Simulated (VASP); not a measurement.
# BiSb (rocksalt type) (Fm-3m) in VASP: a series of runs

Runs on BiSb (rocksalt type). Level: PBEsol. Tasks: relaxation of cell and atoms.

Everything below comes from runs of VASP 6.6.1. Logs are shortened: lines on timing, memory, paths and dates and some standing lists are left out, and cuts for length are marked.

## (1) The cell of the first run

It takes space group Fm-3m (No. 225, cubic). Conventional cell: a = 5.517 Å, b = 5.517 Å, c = 5.517 Å, α = 90.00°, β = 90.00°, γ = 90.00°. Bi (site symmetry m-3m) has 6 Sb at 2.76 Å within 3.6 Å. Sb (site symmetry m-3m) has 6 Bi at 2.76 Å within 3.6 Å.

## (2) Relaxation of cell and atoms, PBEsol, target pressure 57 GPa, at which the enthalpy is minimised

The input, INCAR:

```
ALGO = Normal ; EDIFF = 1E-6
EDIFFG = -0.005 ; ENCUT = 600
GGA = PS ; IBRION = 2
ISIF = 3 ; ISMEAR = -1
LASPH = True ; LCHARG = False
LREAL = False ; LWAVE = False
NELM = 60 ; NSW = 60
PREC = Accurate ; PSTRESS = 570.0
SIGMA = 0.1
```

The input, KPOINTS:

```
k-points
0
Gamma
  13 13 13
```

The input, POSCAR:

```
BiSb
1.0
    0.0000000000      2.7583699636      2.7583699636
    2.7583699636      0.0000000000      2.7583699636
    2.7583699636      2.7583699636      0.0000000000
Bi Sb
1 1
Direct
    0.0000000000      0.0000000000      0.0000000000
    0.5000000000      0.5000000000      0.5000000000
```

Potentials or basis: VASP PAW PBE potentials, release 64 (Bi_d, Sb).

Launch:

```console
$ cat potpaw_PBE.64/Bi_d/POTCAR potpaw_PBE.64/Sb/POTCAR > POTCAR
$ mpirun -np 1 vasp_std > vasp.out
```

OUTCAR:

```text
EDIFF = 1E-6
   EDIFFG = -0.005
   ENCUT = 600
   GGA = PS
   IBRION = 2
   ISIF = 3
   ISMEAR = -1
   LASPH = True
   LREAL = False
   NELM = 60
   NSW = 60
   PREC = Accurate
   PSTRESS = 570.0

 ion  position               nearest neighbor table
   1  0.000  0.000  0.000-   2 2.76   2 2.76   2 2.76   2 2.76   2 2.76   2 2.76
   2  0.500  0.500  0.500-   1 2.76   1 2.76   1 2.76   1 2.76   1 2.76   1 2.76

  LATTYP: Found a face centered cubic cell.
 ALAT       =     5.5167399272

  Lattice vectors:

 A1 = (   0.0000000000,   2.7583699636,   2.7583699636)
 A2 = (   2.7583699636,   0.0000000000,   2.7583699636)
 A3 = (   2.7583699636,   2.7583699636,   0.0000000000)

Analysis of symmetry for initial positions (statically):
=====================================================================
 Subroutine PRICEL returns:
 Original cell was already a primitive cell.

 Routine SETGRP: Setting up the symmetry group for a
 face centered cubic supercell.

 Subroutine GETGRP returns: Found 48 space group operations
 (whereof 48 operations were pure point group operations)
 out of a pool of 48 trial point group operations.

The static configuration has the point symmetry O_h .

Analysis of symmetry for dynamics (positions and initial velocities):
=====================================================================
 Subroutine PRICEL returns:
 Original cell was already a primitive cell.

 Routine SETGRP: Setting up the symmetry group for a
 face centered cubic supercell.

 Subroutine GETGRP returns: Found 48 space group operations
 (whereof 48 operations were pure point group operations)
 out of a pool of 48 trial point group operations.

The dynamic configuration has the point symmetry O_h .

 Subroutine INISYM returns: Found 48 space group operations
 (whereof 48 operations are pure point group operations),
 and found     1 'primitive' translations

----------------------------------------------------------------------------------------

                                     Primitive cell

  volume of cell :      41.9747

  direct lattice vectors                    reciprocal lattice vectors
     0.000000000  2.758369964  2.758369964    -0.181266475  0.181266475  0.181266475
     2.758369964  0.000000000  2.758369964     0.181266475 -0.181266475  0.181266475
     2.758369964  2.758369964  0.000000000     0.181266475  0.181266475 -0.181266475

  length of vectors
[... 94 lines left out ...]
   NUPDOWN=      -1.0000    fix difference up-down
   EMIN   =  10.00;   EMAX   =-10.00  energy-range for DOS
   EFERMI =   0.00;   METHOD = LEGACY
   ISMEAR =    -1;   SIGMA  =   0.10  broadening in eV -4-tet -1-fermi 0-gaus
   EFERMI_NEDOS =   21; number of points for ismear=-14 and -15
   IALGO  =     38    algorithm
   IMIX   =      4    mixing-type and parameters
     AMIX     =   0.40;   BMIX     =  1.00
     AMIX_MAG =   1.60;   BMIX_MAG =  1.00
  volume/ion in A,a.u.               =      20.99       141.63
  Fermi-wavevector in a.u.,A,eV,Ry     =   1.278662  2.416320 22.245195  1.634976
  Thomas-Fermi vector in A             =   2.411192
   LORBIT       =      0    0 simple, 1 ext, 2 COOP (PROOUT), +10 PAW based schemes
   GGA     = PS    functional components
   LHFCALC =     F    Hartree Fock is set to
   AEXX    =    0.0000 exact exchange contribution
   IVDW    =     0    specifies the selected vdW correction
   LEPSILON=     F    determine dielectric tensor
   LRPA    =     F    only Hartree local field effects (RPA)
 conjugate gradient relaxation of ions
 non-spin polarized calculation
  energy-cutoff  :      600.00
  volume of cell :       41.97
 maximum number of plane-waves:      1415
   NGX = 15   NGY = 15   NGZ = 15

--------------------------------------- Ionic step        1  -------------------------------------------

 number of electron      19.9999997 magnetization

 Free energy of the ion-electron system (eV)
  ---------------------------------------------------
  ext. energy  EPLUGINS =         0.00000000
  ---------------------------------------------------
  free energy    TOTEN  =        -6.30889819 eV

  energy without entropy =       -6.28583423  energy(sigma->0) =       -6.29736621

------------------------ aborting loop because EDIFF is reached ----------------------------------------

  FORCE on cell =-STRESS in cart. coord.  units (eV):
  Direction    XX          YY          ZZ          XY          YZ          ZX
  --------------------------------------------------------------------------------------
  -------------------------------------------------------------------------------------
  Total       14.9727706     14.9727706     14.9727706      0.0000000      0.0000000      0.0000000
  in kB      571.5118145    571.5118145    571.5118145      0.0000000      0.0000000      0.0000000
  external PRESSURE =       1.5118145 kB  Pullay stress =     570.0000000 kB
[... 63 lines left out ...]
--------------------------------------- Ionic step        3  -------------------------------------------

 number of electron      19.9999997 magnetization

 Free energy of the ion-electron system (eV)
  ---------------------------------------------------
  ext. energy  EPLUGINS =         0.00000000
  ---------------------------------------------------
  free energy    TOTEN  =        -6.31795645 eV

  energy without entropy =       -6.29487741  energy(sigma->0) =       -6.30641693

 E-fermi :  13.1819     XC(G=0): -11.8183

 val. band max:       13.1587863234   @ k =  -0.3077   0.0769   0.0000
 cond. band min:      13.1887799904   @ k =   0.3846   0.0000   0.0000
 fundamental gap:      0.0299936671
 Fermi energy:        13.1819000370

 k-point     1 :       0.0000    0.0000    0.0000
  band No.  band energies     occupation
      1     -10.5756      2.00000
      2     -10.5756      2.00000
      3     -10.5305      2.00000
      4     -10.5305      2.00000
      5     -10.5305      2.00000
      6      -3.7388      2.00000
      7       9.9595      2.00000
      8      10.6303      2.00000
      9      10.6303      2.00000
     10      10.6303      2.00000
     11      17.2044      0.00000
     12      17.2044      0.00000
     13      17.2044      0.00000
     14      17.8486      0.00000
[... 377 lines left out ...]
      1     -10.6480      2.00000
      2     -10.6046      2.00000
      3     -10.5284      2.00000
      4     -10.4930      2.00000
      5     -10.4795      2.00000
      6      -0.8889      2.00000
      7       2.1677      2.00000
      8       9.1706      2.00000
      9       9.6386      2.00000
     10      10.7173      2.00000
     11      15.4165      0.00000
     12      15.8147      0.00000
     13      16.6308      0.00000
     14      18.4423      0.00000

 [... further k-points ...]
[... 5 lines left out ...]
  --------------------------------------------------------------------------------------
  -------------------------------------------------------------------------------------
  Total       14.9509810     14.9509810     14.9509810     -0.0000000     -0.0000000      0.0000000
  in kB      570.3348161    570.3348161    570.3348161     -0.0000000     -0.0000000      0.0000000
  external PRESSURE =       0.3348161 kB  Pullay stress =     570.0000000 kB
[... 21 lines left out ...]
  energy  without entropy=       -6.2948774120  energy(sigma->0) =       -6.30641693

  enthalpy is  TOTEN    =         8.6242475045 eV   P V=       14.9422039574

 reached required accuracy - stopping structural energy minimisation
```

CONTCAR:

```text
BiSb
   1.00000000000000
     0.0000000000000000    2.7589264981778987    2.7589264981778987
     2.7589264981778987    0.0000000000000000    2.7589264981778987
     2.7589264981778987    2.7589264981778987    0.0000000000000000
  Bi              Sb
     1     1
Direct
     0.0000000000000000    0.0000000000000000    0.0000000000000000
     0.5000000000000000    0.5000000000000000    0.5000000000000000

  0.00000000E+00  0.00000000E+00  0.00000000E+00
  0.00000000E+00  0.00000000E+00  0.00000000E+00
```

Run time: 53 s. Hardware: 1 thread of AMD EPYC 9R45 (Zen 5), shared host; peak memory 0.19 GiB.

Results:

| Property | Result |
| --- | --- |
| Free energy | -6.3180 eV |
| Relaxed volume | 21.00 Å³/atom |
| Relaxed cell | a = 3.902 Å, b = 3.902 Å, c = 3.902 Å, α = 60.00°, β = 60.00°, γ = 60.00° |
| Space group after relaxing (to 0.1 Å) | Fm-3m (No. 225) |
| Energy change on relaxing (the run minimises the enthalpy) | -4.5 meV/atom |
| Ionic steps | 3 |
| Pressure after relaxing | 57.0 GPa |
| Band gap on the k mesh | zero (bands 10 and 11 overlap by 1.07 eV) |

Step by step:
| step | energy change (eV) | largest force (eV/Å) | pressure (GPa) | volume (Å³) |
| --- | --- | --- | --- | --- |
| 1 | 0.0000 | 0.0000 | 57.15 | 41.97 |
| 2 | -0.0427 | 0.0000 | 56.48 | 42.10 |
| 3 | -0.0091 | 0.0000 | 57.03 | 42.00 |

Final structure:
```yaml
crystal:
  lattice:
    - [0.00000, 2.75893, 2.75893]
    - [2.75893, 0.00000, 2.75893]
    - [2.75893, 2.75893, 0.00000]
  atoms:
    - { symbol: Bi, position: [0.00000, 0.00000, 0.00000] }
    - { symbol: Sb, position: [0.50000, 0.50000, 0.50000] }
```

Levels at points of the mesh, in eV from the Fermi level:
| k point | band 8 | band 9 | band 10 | band 11 | band 12 | band 13 |
| --- | --- | --- | --- | --- | --- | --- |
| (0.00, 0.00, 0.00) | -2.55 | -2.55 | -2.55 | 4.02 | 4.02 | 4.02 |

Caveat: the cell is relaxed towards a set pressure, so the run minimises the enthalpy, not the energy; the PAW data sets were made with another functional, which shifts forces and pressure a little; spin-orbit coupling is left out, which moves the levels of the heavy elements.

## (3) Relaxation of cell and atoms, PBEsol, target pressure 57 GPa, at which the enthalpy is minimised

The input, INCAR:

```
SYSTEM = BiSb
PREC = Accurate
ENCUT = 600
EDIFF = 1E-6
ISMEAR = -1
SIGMA = 0.1
LREAL = .False.
LASPH = .True.
NELM = 80
ALGO = Normal
ISIF = 3
LWAVE = .False.
LCHARG = .False.
GGA = PS
IBRION = 2
NSW = 32
EDIFFG = -0.005
PSTRESS = 570.0
```

The input, KPOINTS:

```
regular mesh
0
Gamma
  13 13 13
  0 0 0
```

The input, POSCAR:

```
BiSb
1.0
    0.0000000000      2.7576422368      2.7576422368
    2.7576422368      0.0000000000      2.7576422368
    2.7576422368      2.7576422368      0.0000000000
Bi Sb
1 1
Direct
    0.0000000000      0.0000000000      0.0000000000
    0.5000000000      0.5000000000      0.5000000000
```

Potentials or basis: VASP PAW PBE potentials, release 64 (Bi_d, Sb).

Launch:

```console
$ cat potpaw_PBE.64/Bi_d/POTCAR potpaw_PBE.64/Sb/POTCAR > POTCAR
$ mpirun -np 1 vasp_std > vasp.out
```

It took 58 s on 1 thread of AMD EPYC 9R45 (Zen 5), shared host; peak memory 0.19 GiB.

It converged, with:

* Free energy: -6.3190 eV
* Relaxed volume: 21.00 Å³/atom
* Relaxed cell: a = 3.902 Å, b = 3.902 Å, c = 3.902 Å, α = 60.00°, β = 60.00°, γ = 60.00°
* Space group after relaxing (to 0.1 Å): Fm-3m (No. 225)
* Energy change on relaxing (the run minimises the enthalpy): -11.0 meV/atom
* Ionic steps: 3
* Pressure after relaxing: 57.0 GPa
* Band gap on the k mesh: zero (bands 10 and 11 overlap by 1.07 eV)

Step by step:
```
step  energy change (eV)  largest force (eV/Å)  pressure (GPa)  volume (Å³)
   1              0.0000                0.0000           57.37        41.94
   2             -0.1027                0.0000           55.53        42.23
   3             -0.0220                0.0000           57.03        42.00
```

Final structure:
```
Bi Sb
1.0
     0.00000    2.75899    2.75899
     2.75899    0.00000    2.75899
     2.75899    2.75899    0.00000
Bi Sb
1 1
Direct
  0.00000 0.00000 0.00000
  0.50000 0.50000 0.50000
```

Levels at points of the mesh, in eV from the Fermi level:
```tsv
k point	band 6	band 7	band 8	band 9	band 10	band 11	band 12	band 13	band 14
(0.00, 0.00, 0.00)	-16.92	-3.22	-2.55	-2.55	-2.55	4.02	4.02	4.02	4.67
```

Caveat: the cell is relaxed towards a set pressure, so the run minimises the enthalpy, not the energy; the PAW data sets were made with another functional, which shifts forces and pressure a little; spin-orbit coupling is left out, which moves the levels of the heavy elements.
